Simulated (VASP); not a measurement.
Level of theory: PBE GGA, VASP's PBE PAW potentials (set 64) (plane waves; VASP 6.6.1).

A VASP calculation is set up with these files.

**INCAR**
```
# general
SYSTEM =Ir16O
PREC   =Normal
ENCUT  =400
LREAL  =F
LASPH  =T

# electronic loop
EDIFF  =1E-6
NELM   =100
NELMIN =4
ALGO   =Normal
LMAXMIX=6

# smearing
ISMEAR =1
SIGMA  =0.1

# functional
GGA    =PE

# output
LWAVE  =F
LCHARG =F
LORBIT =11
LVHAR  =T

# other
LDIPOL =T
IDIPOL =3
DIPOL  =0.5 0.5 0.5
```

**KPOINTS**
```
Automatic
0
G
 5 5 1
```

**POSCAR**
```
Ir16O
5.4755940
  0.9999999870   0.0000000000   0.0000000000
  0.0000000000   0.9999999870   0.0000000000
  0.0000000000   0.0000000000   3.6386536507
Ir O
16 1
Cartesian
  0.2499999967   0.2479978732   1.3048685249
  0.7499999902   0.2502163854   1.3045317166
  0.2499999967   0.7520021138   1.3048685249
  0.7499999902   0.7497836015   1.3045317166
  0.0005079226   0.0000000000   1.6412229601
  0.4994920709   0.0000000000   1.6412229601
  0.9998941070   0.4999999935   1.6392995256
  0.5001058735   0.4999999935   1.6392995256
  0.2499999967   0.2516762113   1.9982370722
  0.7499999902   0.2469603629   2.0002377142
  0.2499999967   0.7483237756   1.9982370722
  0.7499999902   0.7530396241   2.0002377142
  0.9862568180   0.0000000000   2.3560238590
  0.5137431624   0.0000000000   2.3560238590
  0.9973640353   0.4999999935   2.3321646561
  0.5026359451   0.4999999935   2.3321646561
  0.2499999967   0.0000000000   2.5915958445
```

POTCAR, in this order: Ir O (PBE.64 set). Program: vasp_std. Read from the step before: WAVECAR.

Output of the run:

OSZICAR:
```
       N       E                     dE             d eps       ncg     rms          rms(c)
DAV:   1    -0.137697223741E+03   -0.13770E+03   -0.76470E-03  3232   0.581E-01    0.551E-01
DAV:   2    -0.138232147290E+03   -0.53492E+00   -0.11401E+00  3200   0.708E+00    0.640E+00
DAV:   3    -0.137687607709E+03    0.54454E+00   -0.92430E-01  3160   0.646E+00    0.284E-01
DAV:   4    -0.137692731872E+03   -0.51242E-02   -0.27777E-02  2460   0.556E-01    0.126E-01
DAV:   5    -0.137692945383E+03   -0.21351E-03   -0.14778E-03  2400   0.231E-01    0.770E-02
DAV:   6    -0.137692914814E+03    0.30570E-04   -0.24754E-04  2424   0.104E-01    0.362E-02
DAV:   7    -0.137692899444E+03    0.15370E-04   -0.37195E-05  2576   0.350E-02    0.172E-02
DAV:   8    -0.137692898896E+03    0.54843E-06   -0.41641E-06  1576   0.114E-02
   1 F= -.13769290E+03 E0= -.13769700E+03  d E =0.123128E-01
```

File OUTCAR:
```
------------------------ aborting loop because EDIFF is reached ----------------------------------------
  FORCE on cell =-STRESS in cart. coord.  units (eV):
  Direction    XX          YY          ZZ          XY          YZ          ZX
  --------------------------------------------------------------------------------------
  Total      -12.3845395    -11.1050989     -0.6413852      0.0000000      0.0000000      0.0000000
  in kB      -33.2166644    -29.7850676     -1.7202639      0.0000000      0.0000000      0.0000000
  external PRESSURE =     -21.5739987 kB  Pullay stress =       0.0000000 kB
  volume of cell :      597.36
      direct lattice vectors                 reciprocal lattice vectors
     5.475593929  0.000000000  0.000000000     0.182628590  0.000000000  0.000000000
     0.000000000  5.475593929  0.000000000     0.000000000  0.182628590  0.000000000
     0.000000000  0.000000000 19.923790098     0.000000000  0.000000000  0.050191254
 POSITION                                       TOTAL-FORCE (eV/Angst)
 -----------------------------------------------------------------------------------
      1.36890      1.35794      7.14493         0.000000     -0.019546     -0.010248
      4.10670      1.37008      7.14309         0.000000     -0.009204     -0.013260
      1.36890      4.11766      7.14493         0.000000      0.019546     -0.010248
      4.10670      4.10551      7.14309         0.000000      0.009204     -0.013260
      0.00278      0.00000      8.98667         0.018144      0.000000      0.013473
      2.73502      0.00000      8.98667        -0.018144      0.000000      0.013473
      5.47501      2.73780      8.97614         0.007764      0.000000      0.007574
      2.73838      2.73780      8.97614        -0.007764      0.000000      0.007574
      1.36890      1.37808     10.94153         0.000000      0.005993     -0.000881
      4.10670      1.35225     10.95249        -0.000000      0.001079      0.006806
      1.36890      4.09752     10.94153         0.000000     -0.005993     -0.000881
      4.10670      4.12334     10.95249        -0.000000     -0.001079      0.006806
      5.40034      0.00000     12.90063         0.011678      0.000000      0.015355
      2.81305      0.00000     12.90063        -0.011678      0.000000      0.015355
      5.46116      2.73780     12.76999        -0.014751      0.000000      0.006760
      2.75223      2.73780     12.76999         0.014751      0.000000      0.006760
      1.36890      0.00000     14.19053         0.000000      0.000000     -0.051160
 -----------------------------------------------------------------------------------
    total drift:                                0.000000      0.000000     -0.001610
  FREE ENERGIE OF THE ION-ELECTRON SYSTEM (eV)
  ---------------------------------------------------
  free  energy   TOTEN  =      -137.6928988955 eV

  energy  without entropy=     -137.7052117360  energy(sigma->0) =     -137.69700318

 total charge

# of ion       s       p       d       tot
------------------------------------------
    1        0.651   0.512   6.941   8.104
    2        0.649   0.509   6.949   8.106
    3        0.651   0.512   6.941   8.104
    4        0.649   0.509   6.949   8.106
    5        0.668   0.722   6.946   8.336
    6        0.668   0.722   6.946   8.336
    7        0.664   0.719   6.938   8.322
    8        0.664   0.719   6.938   8.322
    9        0.653   0.691   6.941   8.285
   10        0.669   0.721   6.945   8.335
   11        0.653   0.691   6.941   8.285
   12        0.669   0.721   6.945   8.335
   13        0.673   0.637   6.902   8.212
   14        0.673   0.637   6.902   8.212
   15        0.651   0.503   6.981   8.135
   16        0.651   0.503   6.981   8.135
   17        1.619   3.307   0.000   4.926
--------------------------------------------------
tot         12.175  13.335 111.087 136.598
```
(Selected blocks of OUTCAR.)

This is a static run: the electronic loop converged and the atoms were not moved, so forces of up to 0.05 eV/Å remain.  At this cut-off the stress carries a Pulay error, which pulls relaxed volumes low.

The cell is a thin slab with vacuum, built from Ir (fcc): (100) face, O adsorbed.
